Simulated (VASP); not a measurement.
Input:

```
TaC
1.0
    0.00000     2.23378     2.23378
    2.23378     0.00000     2.23378
    2.23378     2.23378     0.00000
Ta C
1 1
Direct
  0.00000   0.00000   0.00000
  0.50000   0.50000   0.50000
```

Level of theory: r2SCAN meta-GGA, VASP's PBE PAW potentials (set 64) (plane waves; VASP). Run with 520 eV cut-off, 14×14×14 Γ-centred mesh, first-order Methfessel-Paxton smearing of 0.10 eV, potentials Ta_pv C.

Unless said otherwise, spin-orbit coupling is left out, though it shifts the bands of the heavy elements here.

Predict the energy per atom (σ→0), band gap (on the k-mesh) with the smallest direct gap where there is one.

```yaml
band gap (on the k-mesh): none (metal, semimetal or under 0.01 eV)
energy per atom (σ→0): -29926 meV/atom
```

Only differences to runs with the same potentials and settings are physical.

The compound is TaC in the rock salt structure. It was relaxed first. The electron count is odd and the run is not spin-polarised, which forces a metal.
